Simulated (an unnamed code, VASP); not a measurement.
**InSe: VASP beside the unnamed code**

Aim: how closely do two programs agree when they are given the same cell, functional and k mesh? The cell is taken from a series of runs on this material, whose earlier steps may have relaxed, scaled, displaced or heated it; both programs get it as it stands.

Calculated with the unnamed code; plane waves, with VASP 6.6.1 beside it; PBEsol.

### Step 1. Set-up

The cell holds 4 atoms: 2 In and 2 Se. Cell: a = 4.156 Å, b = 4.156 Å, c = 34.100 Å, α = 90.0°, β = 90.0°, γ = 120.0°. Vacuum lies along c.

### Step 2. VASP: zone-centre phonons, PBEsol

Second derivatives magnify differences that forces hide, and they need a tight electronic threshold.

Lines of VASP's logs that name or quote its potential files are left out.

Input file INCAR:

```
SYSTEM = InSe
PREC = Accurate
ENCUT = 500
EDIFF = 1E-08
NELM = 120
ISMEAR = 0
SIGMA = 0.01
LREAL = .FALSE.
ALGO = Normal
GGA = PS
NBANDS = 25
LORBIT = 11
LWAVE = .FALSE.
LCHARG = .FALSE.
ISIF = 2
IBRION = 8
LASPH = .TRUE.
GGA_COMPAT = .FALSE.
EFERMI = MIDGAP
NELMDL = -8
KPAR = 2
```

Input file POSCAR:

```
InSe
1.0
    4.1559295058      0.0000000000      0.0000000000
   -2.0779647529      3.5991405284      0.0000000000
    0.0000000000      0.0000000000     34.0999600000
In Se
2 2
Direct
    0.3333333333      0.6666666667      0.3633862283
    0.3333333333      0.6666666667      0.2817758188
    0.6666666666      0.3333333334      0.3983638486
    0.6666666666      0.3333333334      0.2467981985
```

Input file KPOINTS:

```
Automatic mesh
0
Gamma
9 9 1
0 0 0
```

PAW data sets: In_d and Se (PBE family, release 64).

The run is started by

```sh
$ mpirun -np 2 vasp_std
```

Numbers of over 12 decimals in the logs are rounded to 6 here.

What it wrote:

```text
[banner, memory and clock lines left out]
running    2 mpi-ranks, on    1 nodes
 distrk:  each k-point on    1 cores,    2 groups
 distr:  one band on    1 cores,    1 groups

 POSCAR found type information on POSCAR InSe
 POSCAR found :  2 types and       4 ions
|                                                                             |
|               ----> ADVICE to this user running VASP <----                  |
|                                                                             |
|     You enforced a specific xc type in the INCAR file but a different       |
|     [... a line on the potential file left out ...]
|     I HOPE YOU KNOW WHAT YOU ARE DOING!                                     |
|                                                                             |

 LDA part: xc-table for (Slater+PW92), standard interpolation
 POSCAR, INCAR and KPOINTS ok, starting setup
 FFT: planning ... GRIDC
 FFT: planning ... GRID_SOFT
 FFT: planning ... GRID
 WAVECAR not read
 entering main loop
       N       E                     dE             d eps       ncg     rms          rms(c)
DAV:   1     0.295422788683E+03    0.29542E+03   -0.14163E+04   680   0.110E+03
DAV:   2     0.181523976409E+02   -0.27727E+03   -0.27386E+03   722   0.281E+02
DAV:   3    -0.147770968635E+02   -0.32929E+02   -0.32716E+02   765   0.119E+02
DAV:   4    -0.159334808308E+02   -0.11564E+01   -0.11545E+01   724   0.285E+01
DAV:   5    -0.159762131156E+02   -0.42732E-01   -0.42729E-01   926   0.491E+00
DAV:   6    -0.159771480713E+02   -0.93496E-03   -0.93495E-03   912   0.669E-01
DAV:   7    -0.159771676132E+02   -0.19542E-04   -0.19542E-04   943   0.798E-02
DAV:   8    -0.159771680972E+02   -0.48394E-06   -0.48382E-06   936   0.125E-02    0.598E+00
DAV:   9    -0.155074887671E+02    0.46968E+00   -0.99292E-01   795   0.167E+01    0.364E+00
DAV:  10    -0.154765654697E+02    0.30923E-01   -0.46521E-01   854   0.518E+00    0.852E-01
DAV:  11    -0.154713685398E+02    0.51969E-02   -0.46139E-02   894   0.260E+00    0.525E-01
DAV:  12    -0.154718050499E+02   -0.43651E-03   -0.63609E-03   666   0.406E-01    0.112E-01
DAV:  13    -0.154717826174E+02    0.22432E-04   -0.48699E-04   966   0.227E-01    0.673E-02
DAV:  14    -0.154718042568E+02   -0.21639E-04   -0.27272E-04   686   0.890E-02    0.172E-02
[...]
DAV:  23    -0.154720306272E+02   -0.26027E-05   -0.11090E-07   550   0.700E-04    0.260E-04
DAV:  24    -0.154720313648E+02   -0.73765E-06   -0.55381E-09   530   0.349E-04    0.957E-05
DAV:  25    -0.154720322905E+02   -0.92570E-06   -0.15938E-08   498   0.467E-04    0.835E-05
DAV:  26    -0.154720324799E+02   -0.18939E-06   -0.41843E-13   557   0.220E-04    0.467E-05
DAV:  27    -0.154720327619E+02   -0.28205E-06   -0.24684E-09   459   0.182E-04    0.413E-05
DAV:  28    -0.154720328248E+02   -0.62903E-07    0.84184E-10   557   0.108E-04    0.160E-05
DAV:  29    -0.154720328657E+02   -0.40806E-07    0.10118E-09   474   0.783E-05    0.927E-06
DAV:  30    -0.154720328694E+02   -0.37780E-08    0.12178E-09   429   0.598E-05
   1 F= -.15472033E+02 E0= -.15472033E+02  d E =0.000000E+00
 Linear response reoptimize wavefunctions to high precision
DAV:   1    -0.154720328741E+02   -0.46884E-08    0.12530E-09   433   0.278E-05
DAV:   2    -0.154720328741E+02    0.69122E-10    0.12510E-09   417   0.168E-05
DAV:   3    -0.154720328740E+02    0.21828E-10    0.12496E-09   358   0.849E-06
 Linear response DOF=           4
 Linear response progress:
  Degree of freedom:   1/  4
       N       E                     dE             d eps       ncg     rms          rms(c)
RMM:   1    -0.231939685427E+00   -0.23194E+00   -0.11348E-01  2915   0.428E+00
RMM:   2    -0.233897253757E+00   -0.19576E-02   -0.17540E-02  3247   0.102E+00    0.955E-02
RMM:   3    -0.233969570673E+00   -0.72317E-04   -0.23185E-03  3714   0.338E-01    0.367E-02
RMM:   4    -0.233864036223E+00    0.10553E-03   -0.22172E-04  3780   0.115E-01    0.281E-02
RMM:   5    -0.233844827252E+00    0.19209E-04   -0.26921E-05  3834   0.430E-02    0.598E-03
RMM:   6    -0.233831704627E+00    0.13123E-04   -0.70061E-07  4023   0.175E-02    0.218E-03
RMM:   7    -0.233828950812E+00    0.27538E-05    0.10969E-06  4076   0.617E-03    0.128E-03
RMM:   8    -0.233825163719E+00    0.37871E-05    0.27112E-06  3815   0.278E-03    0.488E-04
RMM:   9    -0.233827212237E+00   -0.20485E-05    0.14015E-07  4156   0.135E-03    0.364E-04
RMM:  10    -0.233827459053E+00   -0.24682E-06    0.25483E-07  4489   0.677E-04    0.344E-04
RMM:  11    -0.233827448507E+00    0.10546E-07    0.21556E-07  4101   0.353E-04    0.268E-04
RMM:  12    -0.233827123489E+00    0.32502E-06   -0.58144E-08  3902   0.230E-04    0.122E-04
RMM:  13    -0.233827396498E+00   -0.27301E-06    0.64517E-08  4113   0.132E-04    0.805E-05
RMM:  14    -0.233827445813E+00   -0.49316E-07   -0.11029E-08  4222   0.783E-05    0.464E-05
RMM:  15    -0.233827438595E+00    0.72184E-08    0.51700E-08  4117   0.499E-05    0.412E-05
 first order change of Fermi-energy   0.48138E-05
 force on displaced ion       1 direction 1 :  -4.495   0.000   0.000
 Linear response progress:
  Degree of freedom:   2/  4
       N       E                     dE             d eps       ncg     rms          rms(c)
RMM:   1    -0.249643537686E+00   -0.24964E+00   -0.10198E-01   815   0.450E+00
RMM:   2    -0.252107670136E+00   -0.24641E-02   -0.22516E-02   929   0.118E+00    0.130E-01
RMM:   3    -0.252089525151E+00    0.18145E-04   -0.31413E-03  1109   0.424E-01    0.559E-02
RMM:   4    -0.251890482717E+00    0.19904E-03   -0.31572E-04  1116   0.127E-01    0.390E-02
RMM:   5    -0.251772537649E+00    0.11795E-03   -0.45753E-05  1110   0.517E-02    0.177E-02
RMM:   6    -0.251727400006E+00    0.45138E-04   -0.16965E-05  1107   0.264E-02    0.493E-03
RMM:   7    -0.251742408027E+00   -0.15008E-04   -0.25336E-06  1126   0.954E-03    0.405E-03
RMM:   8    -0.251751046153E+00   -0.86381E-05    0.80899E-07  1107   0.503E-03    0.178E-03
RMM:   9    -0.251750803204E+00    0.24295E-06   -0.12698E-06  1157   0.218E-03    0.204E-03
RMM:  10    -0.251749751292E+00    0.10519E-05   -0.82582E-07  1188   0.972E-04    0.392E-03
RMM:  11    -0.251749591747E+00    0.15955E-06    0.15260E-07  1044   0.103E-03    0.101E-03
RMM:  12    -0.251749478659E+00    0.11309E-06    0.17235E-07  1187   0.468E-04    0.832E-04
RMM:  13    -0.251749517688E+00   -0.39029E-07   -0.11075E-07  1072   0.238E-04    0.516E-04
RMM:  14    -0.251749319841E+00    0.19785E-06   -0.46965E-08  1025   0.372E-04    0.420E-04
RMM:  15    -0.251749477301E+00   -0.15746E-06   -0.69120E-08  1158   0.145E-04    0.490E-04
RMM:  16    -0.251749694868E+00   -0.21757E-06   -0.84214E-08  1129   0.137E-04    0.291E-04
RMM:  17    -0.251749706473E+00   -0.11605E-07   -0.61731E-09  1180   0.923E-05    0.200E-04
RMM:  18    -0.251749664606E+00    0.41867E-07   -0.47681E-08  1086   0.465E-05    0.893E-05
RMM:  19    -0.251749612427E+00    0.52179E-07    0.24191E-08  1186   0.406E-05    0.183E-05
RMM:  20    -0.251749608428E+00    0.39994E-08    0.13588E-08  1194   0.213E-05    0.840E-06
 first order change of Fermi-energy   0.23092E+00
 force on displaced ion       1 direction 3 :  -0.000   0.000 -10.306
 Linear response progress:
  Degree of freedom:   3/  4
       N       E                     dE             d eps       ncg     rms          rms(c)
RMM:   1    -0.826638412317E-01   -0.82664E-01    0.84439E-02  4157   0.146E+00
RMM:   2    -0.803496440966E-01    0.23142E-02   -0.14219E-03  3061   0.490E-01    0.114E-01
RMM:   3    -0.808713038847E-01   -0.52166E-03   -0.10036E-03  3790   0.193E-01    0.466E-02
RMM:   4    -0.810441074922E-01   -0.17280E-03   -0.13239E-04  3768   0.629E-02    0.153E-02
RMM:   5    -0.811030417804E-01   -0.58934E-04   -0.12156E-05  3952   0.215E-02    0.649E-03
RMM:   6    -0.810945815186E-01    0.84603E-05   -0.13109E-06  3905   0.676E-03    0.209E-03
RMM:   7    -0.810963491902E-01   -0.17677E-05   -0.45085E-07  4006   0.215E-03    0.792E-04
RMM:   8    -0.810996242757E-01   -0.32751E-05   -0.41523E-07  3899   0.102E-03    0.251E-04
RMM:   9    -0.810998297966E-01   -0.20552E-06    0.43985E-07  4162   0.370E-04    0.103E-04
RMM:  10    -0.810997236878E-01    0.10611E-06   -0.17606E-07  4264   0.145E-04    0.233E-05
RMM:  11    -0.810997377535E-01   -0.14066E-07   -0.27742E-08  4142   0.581E-05    0.235E-05
RMM:  12    -0.810997491122E-01   -0.11359E-07   -0.29295E-08  4087   0.275E-05    0.473E-06
RMM:  13    -0.810997419176E-01    0.71946E-08   -0.11944E-08  3758   0.179E-05    0.816E-06
 first order change of Fermi-energy  -0.70005E-05
 force on displaced ion       3 direction 1 :  -4.722  -0.001  -0.000
 Linear response progress:
  Degree of freedom:   4/  4
       N       E                     dE             d eps       ncg     rms          rms(c)
RMM:   1    -0.109663866339E+00   -0.10966E+00    0.90896E-02  1171   0.143E+00
RMM:   2    -0.108438361337E+00    0.12255E-02   -0.16926E-03   913   0.428E-01    0.108E-01
RMM:   3    -0.108463166193E+00   -0.24805E-04   -0.54731E-04  1103   0.180E-01    0.447E-02
RMM:   4    -0.108468914864E+00   -0.57487E-05   -0.13746E-04  1142   0.551E-02    0.217E-02
RMM:   5    -0.108455072481E+00    0.13842E-04   -0.38221E-05  1157   0.281E-02    0.889E-03
RMM:   6    -0.108439067013E+00    0.16005E-04   -0.77798E-06  1066   0.103E-02    0.538E-03
RMM:   7    -0.108435572494E+00    0.34945E-05   -0.41848E-06  1165   0.380E-03    0.419E-03
RMM:   8    -0.108437111813E+00   -0.15393E-05   -0.19412E-06  1075   0.182E-03    0.123E-03
RMM:   9    -0.108436385767E+00    0.72605E-06   -0.28938E-06  1156   0.138E-03    0.283E-04
RMM:  10    -0.108436328978E+00    0.56789E-07   -0.77931E-07  1164   0.485E-04    0.387E-04
RMM:  11    -0.108436913508E+00   -0.58453E-06   -0.56935E-07   987   0.472E-04    0.421E-04
RMM:  12    -0.108437110500E+00   -0.19699E-06   -0.10684E-07  1159   0.200E-04    0.109E-04
RMM:  13    -0.108437989706E+00   -0.87921E-06   -0.16556E-07  1089   0.313E-04    0.125E-04
RMM:  14    -0.108438257252E+00   -0.26755E-06   -0.18959E-08  1082   0.160E-04    0.130E-04
RMM:  15    -0.108438307554E+00   -0.50302E-07   -0.20631E-08  1128   0.128E-04    0.936E-05
RMM:  16    -0.108438287658E+00    0.19897E-07   -0.76965E-08  1079   0.698E-05    0.175E-05
RMM:  17    -0.108438274054E+00    0.13603E-07   -0.10882E-07  1064   0.584E-05    0.148E-05
RMM:  18    -0.108438264702E+00    0.93523E-08   -0.98839E-08  1161   0.415E-05    0.120E-05
 first order change of Fermi-energy  -0.26523E+00
 force on displaced ion       3 direction 3 :  -0.000  -0.000  -5.571
 Linear response finished
```

From OUTCAR (step 2):

```text
ion  position               nearest neighbor table
   1  0.333  0.667  0.363-   3 2.68   3 2.68   3 2.68   2 2.78
   2  0.333  0.667  0.282-   4 2.68   4 2.68   4 2.68   1 2.78
   3  0.667  0.333  0.398-   1 2.68   1 2.68   1 2.68
   4  0.667  0.333  0.247-   2 2.68   2 2.68   2 2.68

  LATTYP: Found a hexagonal cell.
 ALAT       =     4.1559295058
 C/A-ratio  =     8.2051343634

 Subroutine GETGRP returns: Found 12 space group operations
 (whereof  6 operations were pure point group operations)

The static configuration has the point symmetry C_3v.
 The point group associated with its full space group is D_3h.

 Found     12 irreducible k-points:

   k-points           NKPTS =     12   k-points in BZ     NKDIM =     12   number of bands    NBANDS=     25

   dimension x,y,z NGX =    30 NGY =   30 NGZ =  250
   dimension x,y,z NGXF=    60 NGYF=   60 NGZF=  500

   ENCUT  =  500.0 eV  36.75 Ry    6.06 a.u.   7.58  7.58 62.17*2*pi/ulx,y,z

   NELECT =      38.0000    total number of electrons

 k-points in reciprocal lattice and weights: Automatic mesh
   0.00000000  0.00000000  0.00000000       0.012
   0.11111111  0.00000000  0.00000000       0.074
   0.22222222  0.00000000  0.00000000       0.074
   0.33333333 -0.00000000  0.00000000       0.074
   0.44444444  0.00000000  0.00000000       0.074
   0.11111111  0.11111111  0.00000000       0.074
   0.22222222  0.11111111  0.00000000       0.148
   0.33333333  0.11111111  0.00000000       0.148
   0.44444444  0.11111111  0.00000000       0.074
   0.22222222  0.22222222  0.00000000       0.074
   0.33333333  0.22222222  0.00000000       0.148
   0.33333333  0.33333333  0.00000000       0.025

 average (electrostatic) potential at core
       1-104.1312       2-104.1312       3 -61.1100       4 -61.1100

  Total       -2.1568409     -2.1568409      0.0193392      0.0000000      0.0000000      0.0000000
  in kB       -6.7749775     -6.7749775      0.0607476      0.0000000      0.0000000      0.0000000
  external PRESSURE =      -4.4964025 kB  Pullay stress =       0.0000000 kB

  energy-cutoff  :      500.00
  volume of cell :      510.06
      direct lattice vectors                 reciprocal lattice vectors
     4.155929506  0.000000000  0.000000000     0.240620058  0.138922055  0.000000000
    -2.077964753  3.599140528  0.000000000     0.000000000  0.277844111  0.000000000
     0.000000000  0.000000000 34.099960000     0.000000000  0.000000000  0.029325548

 POSITION                                       TOTAL-FORCE (eV/Angst)
 -----------------------------------------------------------------------------------
     -0.00000      2.39943     12.39146        -0.000000      0.000000     -0.018608
     -0.00000      2.39943      9.60854        -0.000000     -0.000000      0.018608
      2.07796      1.19971     13.58419        -0.000000     -0.000000      0.018083
      2.07796      1.19971      8.41581         0.000000     -0.000000     -0.018083
 -----------------------------------------------------------------------------------
    total drift:                                0.000000     -0.000000     -0.000035

 Eigenvectors and eigenvalues of the dynamical matrix
 ----------------------------------------------------

   1 f  =    6.325644 THz    39.745193 2PiTHz  211.000767 cm-1    26.160749 meV
             X         Y         Z           dx          dy          dz
     -0.000000  2.399427 12.391456    -0.000000    0.000000    0.608339
     -0.000000  2.399427  9.608544    -0.000000    0.000000   -0.608339
      2.077965  1.199714 13.584191     0.000000   -0.000000   -0.360450
      2.077965  1.199714  8.415809     0.000000   -0.000000    0.360450

   2 f  =    5.392909 THz    33.884646 2PiTHz  179.888077 cm-1    22.303269 meV
             X         Y         Z           dx          dy          dz
     -0.000000  2.399427 12.391456    -0.000000    0.000000    0.451345
     -0.000000  2.399427  9.608544    -0.000000    0.000000    0.451345
      2.077965  1.199714 13.584191     0.000000   -0.000000   -0.544323
      2.077965  1.199714  8.415809     0.000000   -0.000000   -0.544323

   3 f  =    4.925176 THz    30.945793 2PiTHz  164.286187 cm-1    20.368882 meV
             X         Y         Z           dx          dy          dz
     -0.000000  2.399427 12.391456    -0.000004    0.450626   -0.000000
     -0.000000  2.399427  9.608544    -0.000004    0.450626   -0.000000
      2.077965  1.199714 13.584191     0.000004   -0.544918    0.000000
      2.077965  1.199714  8.415809     0.000004   -0.544918    0.000000

   4 f  =    4.925176 THz    30.945793 2PiTHz  164.286187 cm-1    20.368882 meV
             X         Y         Z           dx          dy          dz
     -0.000000  2.399427 12.391456    -0.450626   -0.000004   -0.000000
     -0.000000  2.399427  9.608544    -0.450626   -0.000004   -0.000000
      2.077965  1.199714 13.584191     0.544918    0.000004    0.000000
      2.077965  1.199714  8.415809     0.544918    0.000004    0.000000

   5 f  =    4.796771 THz    30.139002 2PiTHz  160.003063 cm-1    19.837843 meV
             X         Y         Z           dx          dy          dz
     -0.000000  2.399427 12.391456    -0.000001    0.432176    0.000000
     -0.000000  2.399427  9.608544     0.000001   -0.432176    0.000000
      2.077965  1.199714 13.584191     0.000002   -0.559664   -0.000000
      2.077965  1.199714  8.415809    -0.000002    0.559664   -0.000000

   6 f  =    4.796771 THz    30.139002 2PiTHz  160.003063 cm-1    19.837843 meV
             X         Y         Z           dx          dy          dz
     -0.000000  2.399427 12.391456    -0.432176   -0.000001    0.000000
     -0.000000  2.399427  9.608544     0.432176    0.000001    0.000000
      2.077965  1.199714 13.584191     0.559664    0.000002   -0.000000
      2.077965  1.199714  8.415809    -0.559664   -0.000002   -0.000000

   7 f  =    3.043325 THz    19.121777 2PiTHz  101.514404 cm-1    12.586176 meV
             X         Y         Z           dx          dy          dz
     -0.000000  2.399427 12.391456    -0.000000    0.000000   -0.360450
     -0.000000  2.399427  9.608544    -0.000000    0.000000    0.360450
      2.077965  1.199714 13.584191     0.000000   -0.000000   -0.608339
      2.077965  1.199714  8.415809     0.000000   -0.000000    0.608339

   8 f  =    1.047537 THz     6.581866 2PiTHz   34.942057 cm-1     4.332261 meV
             X         Y         Z           dx          dy          dz
     -0.000000  2.399427 12.391456    -0.000016   -0.559664   -0.000000
     -0.000000  2.399427  9.608544     0.000016    0.559664   -0.000000
      2.077965  1.199714 13.584191    -0.000012   -0.432176   -0.000000
      2.077965  1.199714  8.415809     0.000012    0.432176   -0.000000

   9 f  =    1.047537 THz     6.581866 2PiTHz   34.942057 cm-1     4.332261 meV
             X         Y         Z           dx          dy          dz
     -0.000000  2.399427 12.391456    -0.559664    0.000016    0.000000
     -0.000000  2.399427  9.608544     0.559664   -0.000016    0.000000
      2.077965  1.199714 13.584191    -0.432176    0.000012    0.000000
      2.077965  1.199714  8.415809     0.432176   -0.000012    0.000000

  10 f/i=    0.000262 THz     0.001647 2PiTHz    0.008745 cm-1     0.001084 meV
             X         Y         Z           dx          dy          dz
     -0.000000  2.399427 12.391456     0.000000   -0.000000    0.544323
     -0.000000  2.399427  9.608544     0.000000   -0.000000    0.544323
      2.077965  1.199714 13.584191     0.000000   -0.000000    0.451345
      2.077965  1.199714  8.415809     0.000000   -0.000000    0.451345

  11 f/i=    0.006739 THz     0.042340 2PiTHz    0.224776 cm-1     0.027869 meV
             X         Y         Z           dx          dy          dz
     -0.000000  2.399427 12.391456    -0.484549    0.249295    0.000000
     -0.000000  2.399427  9.608544    -0.484549    0.249295    0.000000
      2.077965  1.199714 13.584191    -0.400703    0.206157    0.000000
      2.077965  1.199714  8.415809    -0.400703    0.206157    0.000000

  12 f/i=    0.006739 THz     0.042340 2PiTHz    0.224776 cm-1     0.027869 meV
             X         Y         Z           dx          dy          dz
     -0.000000  2.399427 12.391456    -0.249295   -0.484549   -0.000000
     -0.000000  2.399427  9.608544    -0.249295   -0.484549   -0.000000
      2.077965  1.199714 13.584191    -0.206157   -0.400703   -0.000000
      2.077965  1.199714  8.415809    -0.206157   -0.400703   -0.000000

 ELASTIC MODULI CONTR FROM IONIC RELAXATION (kBar)
 Direction    XX          YY          ZZ          XY          YZ          ZX
 --------------------------------------------------------------------------------
 XX         -66.4361    -35.2499    -48.3969     -0.0000     -0.0000     -0.0000
 YY         -35.2499    -66.4361    -48.3969      0.0000      0.0000      0.0000
 ZZ         -48.3969    -48.3969   -180.8830      0.0000      0.0000      0.0000
 XY          -0.0000      0.0000      0.0000    -15.5931     -0.0000     -0.0000
 YZ          -0.0000      0.0000      0.0000     -0.0000    -62.0038     -0.0000
 ZX          -0.0000      0.0000      0.0000     -0.0000     -0.0000    -75.5834
 --------------------------------------------------------------------------------
```

[end of part 1 of 2]

[Lines on the potential files, build, host, timing and source positions are cut from VASP's logs without a mark.]

[Logs are printed without paths, hosts, clocks, repeated set-up lines and the standing remarks that a program may print on its own settings, such as how far it seeks lower states.]

[Hosts, paths, dates, database ids (printed as entryN), source tags and the programs' standing remarks are cut or masked in the printed files.]

[VASP runs that did not converge can be left out without a line of their own.]
